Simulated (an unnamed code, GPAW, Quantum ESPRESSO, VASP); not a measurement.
## One structure in several programs: Mn₃Si (Fm-3m, 4 atoms in the cell)

Self-consistent single point.

```
Mn3Si
1.0
    0.00000     2.82192     2.82192
    2.82192     0.00000     2.82192
    2.82192     2.82192     0.00000
Mn Si
3 1
Direct
  0.25000   0.25000   0.25000
  0.75000   0.75000   0.75000
  0.50000   0.50000   0.50000
  0.00000   0.00000   0.00000
```
Moments meant for the start (each program seeds them in its own way; μB, in the order of the atoms Mn Mn Mn Si): 4.0 4.0 4.0 0.0.

Shared settings, as the unnamed code writes them: kpoints.mp_grid.grid = 7 7 7; scf.occupations.method = fermi_dirac; scf.occupations.width = 0.0073 Ry. Potentials and cutoffs stand in the table.

| code | model | pressure (GPa) | size of the net moment (μB/atom) | cutoff |
|---|---|---|---|---|
| VASP | PBEsol, VASP's PBE PAW potentials (set 64) | -10.04 | 0.27 | 300 eV |
| Quantum ESPRESSO | PBEsol, SSSP 1.1.2 efficiency (PBE) pseudopotentials | -9.31 | 0.28 | 50 Ry |
| unnamed code | PBEsol, PAW files made with PBE | -9.60 | 0.28 | default |
| GPAW | PBEsol, GPAW PAW datasets PBEsol (made by gpaw-setup) | -14.82 | 0.01 | 850 eV |

The net moments differ, which can mean other magnetic states; other values may part for that reason too.

On the unnamed code's run: the magnetic order is the one reached from the typed start; others were not searched systematically. The program warned that a starting moment was not kept.

The spread over the programs that give each value: pressure within 5.51 GPa; size of the net moment within 0.27 μB/atom.

The unnamed code's pressure is given at a fixed set of plane waves, as the other plane-wave codes print theirs; with its correction for the finite basis it is -9.30 GPa (the shift of 0.30 GPa shows how far the cutoff is from converged). In the pressure, GPAW (by 5.00) lies more than 1 GPa from the median of the plane-wave programs.

VASP's run is marked for a possible Pulay error in its stress at this cutoff; no cutoff test was made.

The starting cell comes from a database of computed structures (which also holds hypothetical and non-ambient phases and stackings), without a prior relaxation at this level.

Left out of this page: Elk, FLEUR and SIESTA (not drawn, or without a comparable value).

Keys are those of the unnamed code.
